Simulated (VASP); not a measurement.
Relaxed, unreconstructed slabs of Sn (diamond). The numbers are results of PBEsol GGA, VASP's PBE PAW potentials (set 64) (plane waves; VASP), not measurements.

Slab and bulk use different k-meshes, so the surface energy is good to a few per cent at best.

Order the faces (111) [6 atoms], (100) [8 atoms] by surface energy, lowest first.

(111) [6 atoms] (0.71 J/m²), (100) [8 atoms] (1.03 J/m²)

And what are their work functions?

(111) [6 atoms] 4.44 eV, (100) [8 atoms] 4.66 eV.

Runs of the series that failed, ran out of time, didn't relax or are held back are left out, and each face is given by its thickest slab.

The cell is a thin slab with vacuum, built from Sn (diamond, grey tin, stable below 13 °C).
